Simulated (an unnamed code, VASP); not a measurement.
# WS2 (2H-WS2 5 layers, 2H (AA')) in two plane-wave programs

Wanted: the spread between two codes on one cell, functional and k mesh. Of the first pair: The structure shown is the start of the unnamed-code relaxation below; VASP solves that cell, so the two are compared at the walk's first step.

Calculated with the unnamed code; plane waves, with VASP 6.6.1 beside it; PBE with D3(BJ).

### 1. The starting structure

The cell holds 15 atoms: 10 S and 5 W. Its edges and angles: a = 3.180 Å, b = 3.180 Å, c = 89.778 Å, α = 90.0°, β = 90.0°, γ = 120.0°. Vacuum lies along c.

Coordinates:

```cif
data_structure
_symmetry_space_group_name_H-M 'P 1'
_symmetry_Int_Tables_number 1
_cell_length_a 3.1800
_cell_length_b 3.1800
_cell_length_c 89.7781
_cell_angle_alpha 90.000
_cell_angle_beta 90.000
_cell_angle_gamma 120.000
_cell_volume 786.24
loop_
_atom_site_label
_atom_site_type_symbol
_atom_site_fract_x
_atom_site_fract_y
_atom_site_fract_z
_atom_site_occupancy
S1 S 0.33333 0.66667 0.33638 1
S2 S 0.33333 0.66667 0.37510 1
S3 S 0.00000 0.00000 0.40851 1
S4 S 0.00000 0.00000 0.44723 1
S5 S 0.33333 0.66667 0.48064 1
S6 S 0.33333 0.66667 0.51936 1
S7 S 0.00000 0.00000 0.55277 1
S8 S 0.00000 0.00000 0.59149 1
S9 S 0.33333 0.66667 0.62490 1
S10 S 0.33333 0.66667 0.66362 1
W11 W 0.00000 0.00000 0.35574 1
W12 W 0.33333 0.66667 0.42787 1
W13 W 0.00000 0.00000 0.50000 1
W14 W 0.33333 0.66667 0.57213 1
W15 W 0.00000 0.00000 0.64426 1
```

### 2. The unnamed code: relaxation, PBE with D3(BJ)

The unnamed code runs on its default PAW (the set named soft_2) files.

The two programs are compared at the cell with which this relaxation starts, whose forces are those of its first step.

The input, input.yaml:

```yaml
crystal:
  lattice:
    - [3.18, 0.0, 0.0]
    - [-1.59, 2.753960784, 0.0]
    - [0.0, 0.0, 89.7781011657]
  atoms:
    - { symbol: S, position: [0.3333333333, 0.6666666667, 0.3363849269] }
    - { symbol: W, position: [0.0, 0.0, 0.3557416531] }
    - { symbol: S, position: [0.3333333333, 0.6666666667, 0.3750983792] }
    - { symbol: S, position: [0.0, 0.0, 0.4085141004] }
    - { symbol: W, position: [0.3333333333, 0.6666666667, 0.4278708265] }
    - { symbol: S, position: [0.0, 0.0, 0.4472275527] }
    - { symbol: S, position: [0.3333333333, 0.6666666667, 0.4806432739] }
    - { symbol: W, position: [0.0, 0.0, 0.5] }
    - { symbol: S, position: [0.3333333333, 0.6666666667, 0.5193567261] }
    - { symbol: S, position: [0.0, 0.0, 0.5527724473] }
    - { symbol: W, position: [0.3333333333, 0.6666666667, 0.5721291735] }
    - { symbol: S, position: [0.0, 0.0, 0.5914858996] }
    - { symbol: S, position: [0.3333333333, 0.6666666667, 0.6249016208] }
    - { symbol: W, position: [0.0, 0.0, 0.6442583469] }
    - { symbol: S, position: [0.3333333333, 0.6666666667, 0.6636150731] }
  periodic: [true, true, false]
kpoints:
  mp_grid: { grid: [12, 12, 1] }
hamiltonian:
  xc: pbe
  dispersion: d3bj
scf:
  occupations: { method: fermi_dirac, width: 0.05 }
  convergence: { dr2_threshold: 1.0e-09 }
relax:
  f_tol: 0.004
  max_steps: 90
  cell: {}
output:
  write_potential: true
  write_density: true
  volumetric_format: npy
```

Launch:

```console
$ dft run input.yaml --threads 4 --pin off --max-ram 8192MiB --backend cpu --events-out ev --progress --plain --runs-dir out
```

Numbers of over 12 decimals in the logs are rounded to 6 here.

Log:

```text
Warning: relax.cell: scf.convergence.dr2_threshold = 1e-9 eV is looser than the 9.67345728301e-11 eV advised for a relaxation that steers and ends on the stress (1e-10 eV for each atom of the cell: 15, times the square of relax.cell.stress_2d_tol = 0.05 N/m over 39.4 Å (the atoms' height at the walk's start and 5 Å past either face), 1.270e-2 GPa, over a crystal's default 0.05). What an SCF threshold leaves in a stress goes as its square root, and in the free energy as the threshold itself, and one threshold admits the most on a small cell: [figures from the program's tests cut] Set scf.convergence.dr2_threshold to 9.67345728301e-11 eV or tighter. [rest of the remark cut]
Engine: dft, aarch64-unknown-linux-gnu
Pseudopotentials: kind: paw
Pseudopotential: S, paw, valence charge 6, recommended cutoff 420 eV (normal), S.paw
Pseudopotential: W, paw, valence charge 14, recommended cutoff 420 eV (normal), W.paw
Functional definition: PBE
  parameter kappa = 0.804
  parameter beta = 0.066725
  exchange = pbe_x(kappa = kappa, mu = beta*pi^2/3)
  correlation = pbe_c(beta = beta)
Crystal: 15 atoms, lattice volume = 786.240 Å³
Basis set: ecut = 420 eV, 15457 PW (Γ), exchange–correlation on 48×48×1250 points (8 copies of the dense FFT grid, shifted against one another)
Bands: 80, of which v1, the nominal top of the filled ones, is band 65 counted from 1 (64 counted from 0)
Symmetry: 12 space group operations
Space group: P-6m2 (ITA 187), of the structure as read, at distance tolerance 9.2e-5 Å
k-points: 19 of 144 (time reversal used)
Non-local potential: S, projectors of the file, l = 0: 2, l = 1: 2, l = 2: 2
Non-local potential: W, projectors of the file, l = 0: 3, l = 1: 2, l = 2: 2, l = 3: 1
PAW form: soft (Blöchl's): semilocal exchange-correlation on the pseudo side does not see the compensation charge
PAW one-centre angular grid: S, 110 points (default); XC on 64 Gauss nodes
PAW one-centre angular grid: W, 590 points (default); XC on 64 Gauss nodes
Initial density: superposition of atomic densities (neutral atoms: chi_scale 0, normalization atom), corrected by the library's trained network
Initial wavefunctions: pseudopotential atomic-orbital guess
Functional: x = pbe(κ = 0.804, μ = 0.219515), c = pbe(β = 0.066725)
SCF iter   1: F=—  HF=-60960.393471 eV  |F-HF|=—  |Δ(HF+E_count)|=         —  Δρ=3.04e-3  dr2=1.06e-1  ethr=1.77e-3  ⟨swp⟩=11.3  Hψ=9484  notcnv=0
preconditioner: auto → Resta (q_TF=auto, 2.021 Å⁻¹)  ε∞=3.7  [insulator: Δε(μ)=0.993 eV  Ē_g=7.704 eV  σ=0.050 eV  W_gap=1.00  n_scr=56 (ndim 8)  ℏωp=12.6 eV  f_vac=0.633  D(μ)=0.00/eV (n_scr^D=0)  ε∞_Penn≈3.7  vacuum switching on, ρ_ref=4.3e-3 e/Å³]
SCF iter   2: F=—  HF=-60960.423183 eV  |F-HF|=—  |Δ(HF+E_count)|=   2.97e-2  Δρ=2.01e-3  dr2=1.11e-1  ethr=8.12e-5  ⟨swp⟩=3.9  Hψ=3639  notcnv=0  defer=98
SCF iter   3: F=—  HF=-60960.421271 eV  |F-HF|=—  |Δ(HF+E_count)|=   1.91e-3  Δρ=1.23e-3  dr2=1.10e-2  ethr=8.12e-5  ⟨swp⟩=3.4  Hψ=2712  notcnv=0  defer=93
SCF iter   4: F=—  HF=-60960.427183 eV  |F-HF|=—  |Δ(HF+E_count)|=   5.91e-3  Δρ=3.70e-4  dr2=2.62e-3  ethr=8.43e-6  ⟨swp⟩=3.2  Hψ=2988  notcnv=0  defer=91
SCF iter   5: F=—  HF=-60960.427163 eV  |F-HF|=—  |Δ(HF+E_count)|=   2.04e-5  Δρ=7.84e-5  dr2=7.36e-5  ethr=2.01e-6  ⟨swp⟩=3.5  Hψ=2965  notcnv=0  defer=91
SCF iter   6: F=—  HF=-60960.426980 eV  |F-HF|=—  |Δ(HF+E_count)|=   1.83e-4  Δρ=3.49e-5  dr2=2.48e-5  ethr=5.66e-8  ⟨swp⟩=3.1  Hψ=3288  notcnv=0  defer=88
SCF iter   7: F=—  HF=-60960.426994 eV  |F-HF|=—  |Δ(HF+E_count)|=   1.39e-5  Δρ=2.29e-5  dr2=3.48e-5  ethr=1.91e-8  ⟨swp⟩=2.8  Hψ=2564  notcnv=0  defer=88
SCF iter   8: F=—  HF=-60960.426986 eV  |F-HF|=—  |Δ(HF+E_count)|=   7.12e-6  Δρ=8.52e-6  dr2=1.62e-6  ethr=1.91e-8  ⟨swp⟩=2.3  Hψ=1999  notcnv=0  defer=88
SCF iter   9: F=—  HF=-60960.426382 eV  |F-HF|=—  |Δ(HF+E_count)|=   6.05e-4  Δρ=3.24e-6  dr2=2.87e-7  ethr=1.25e-9  ⟨swp⟩=3.2  Hψ=3109  notcnv=0  defer=96
SCF iter  10: F=—  HF=-60960.426382 eV  |F-HF|=—  |Δ(HF+E_count)|=   3.53e-8  Δρ=2.10e-6  dr2=1.24e-7  ethr=2.21e-10  ⟨swp⟩=3.1  Hψ=2696  notcnv=0  defer=96
SCF iter  11: F=—  HF=-60960.426382 eV  |F-HF|=—  |Δ(HF+E_count)|=   2.08e-8  Δρ=7.75e-7  dr2=1.01e-8  ethr=9.56e-11  ⟨swp⟩=2.7  Hψ=2398  notcnv=0  defer=96
SCF iter  12: F=-60960.426382 eV  HF=-60960.426382 eV  |F-HF|=7.13e-10  |Δ(HF+E_count)|=   2.50e-8  Δρ=2.16e-7  dr2=5.87e-10  ethr=1.00e-12  ⟨swp⟩=10.7  Hψ=14329  notcnv=0
[...]
SCF converged after 4 iterations
Free energy (F): -60962.979415 eV
Harris-Foulkes:  -60962.979415 eV  (|F-HF|=2.12e-9)
Internal energy: -60962.979413 eV  (E = F + TS)
E sigma→0 (E₀):  -60962.979414 eV
Entropy (-TS):   -0.000002 eV (-0.000 meV/atom)
Fermi energy:    -4.608953 eV
--- Per-component energies (eV) ---
  E_band       = -3113.674584
  E_kinetic    = 3335.492782
  E_local      = -2213709.322471  (includes V_loc(G=0)·N_el)
  E_nonlocal   = 286.933217
  E_hartree    = 1104863.244241
  E_xc         = -2312.577354
  E_vxc        = -2077.632818  (∫ρ·V_xc dr)
  E_paw        = -48815.795241  (= ΣΔE_a)
  E_vpaw       = -675.619690  (= ΣTr[D̂ρ^β])
  E_aug_tail   = -0.000310  (compensation charges beyond the density's cutoff)
  E_ewald      = 1095395.172468
  E_disp       = -6.126745  (pairwise vdW)
  E_smearing   = -0.000002  (= −TS)
  E_closure    = 0.000000  (closes the sum)
  Σ components = -60962.979415   (vs F -60962.979415, Δ=0.00e0)
--- Forces (eV/Å), atoms counted from 1 ---
  atom   1  S     -0.00000000    -0.00000000     0.00041050
  atom   2  W      0.00000000     0.00000000     0.00011013
  atom   3  S      0.00000000    -0.00000000    -0.00024886
  atom   4  S     -0.00000000     0.00000000     0.00037069
  atom   5  W      0.00000000    -0.00000000     0.00002112
  atom   6  S     -0.00000000     0.00000000    -0.00012260
  atom   7  S      0.00000000    -0.00000000     0.00008661
  atom   8  W     -0.00000000     0.00000000    -0.00000000
  atom   9  S      0.00000000    -0.00000000    -0.00008661
  atom  10  S      0.00000000     0.00000000     0.00012260
  atom  11  W     -0.00000000    -0.00000000    -0.00002112
  atom  12  S     -0.00000000     0.00000000    -0.00037069
  atom  13  S      0.00000000    -0.00000000     0.00024886
  atom  14  W      0.00000000     0.00000000    -0.00011013
  atom  15  S      0.00000000    -0.00000000    -0.00041050
  max |Σ_I F_I| component: 6.13e-17 eV/Å
--- 2D stress c σ (N/m, compression-positive) ---
       -0.005120      -0.000000       0.000000
       -0.000000      -0.005120       0.000000
        0.000000       0.000000      -0.000000
  P = ½ c Tr σ = -0.0051 N/m
--- Band table (eV; the first three rows and the last of 19) ---
  k-point 0: bands = [... 61 lower, -5.7713, -5.4314, -5.1962, -5.0607, -2.7811, -2.7811, -2.7802, -2.7802, ... 11 higher]
  k-point 1: bands = [... 61 lower, -5.8232, -5.5565, -5.3848, -5.2930, -2.8931, -2.8871, -2.8683, -2.8654, ... 11 higher]
  k-point 2: bands = [... 61 lower, -6.1047, -5.9913, -5.9376, -5.9190, -3.4734, -3.3865, -3.2477, -3.0940, ... 11 higher]
  k-point 18: bands = [... 61 lower, -5.7714, -5.7108, -5.6497, -5.6063, -3.7650, -3.7646, -3.7644, -3.7512, ... 11 higher]
  the weakly bound empty levels are not read free of the cell's end (no_gap_told)
--- Relaxed structure (10 steps of the walk, 10 accepted, 1 SCFs on fresh bases) ---
  F+E_penalty+E_count = -60962.97941483 eV   max|allowed force component| = 4.105e-4 eV/Å   (the final SCF, on the basis selected at the relaxed cell)
  cell:  # Å, volume = 774.0250 Å³
    - [3.155201, -1.3766484472217914e-18, 0]
    - [-1.577600, 2.732484, 0]
    - [0, 0, 89.7781011657]
  atoms:
    - { symbol: S, position: [0.333333, 0.666667, 0.347098] }
    - { symbol: W, position: [-4.6608296829096576e-18, -2.0395208157718868e-17, 0.364664] }
    - { symbol: S, position: [0.333333, 0.666667, 0.382208] }
    - { symbol: S, position: [-3.2988292051976037e-18, -2.039520815771886e-17, 0.414829] }
    - { symbol: W, position: [0.333333, 0.666667, 0.432366] }
    - { symbol: S, position: [-1.3975150811968807e-18, -2.0395208157718868e-17, 0.449903] }
    - { symbol: S, position: [0.333333, 0.666667, 0.482464] }
    - { symbol: W, position: [0, -2.0395208157718862e-17, 0.500000] }
    - { symbol: S, position: [0.333333, 0.666667, 0.517536] }
    - { symbol: S, position: [1.3975150811972027e-18, -2.0395208157718868e-17, 0.550097] }
    - { symbol: W, position: [0.333333, 0.666667, 0.567634] }
    - { symbol: S, position: [3.298829205197774e-18, -2.0395208157718853e-17, 0.585171] }
    - { symbol: S, position: [0.333333, 0.666667, 0.617792] }
    - { symbol: W, position: [4.6608296829095e-18, -2.0395208157718862e-17, 0.635336] }
    - { symbol: S, position: [0.333333, 0.666667, 0.652902] }
```

Run time: 9.9 min. Hardware: 4 threads of Arm Neoverse V1, shared host; peak memory 2 GiB.

(Continued in part 2 of 2.)

[Lines on the potential files, build, host, timing and source positions are cut from VASP's logs without a mark.]

[Logs are printed without paths, hosts, clocks, repeated set-up lines and the standing remarks that a program may print on its own settings, such as how far it seeks lower states.]

[Hosts, paths, dates, database ids (printed as entryN), source tags and the programs' standing remarks are cut or masked in the printed files.]

[VASP runs that did not converge can be left out without a line of their own.]
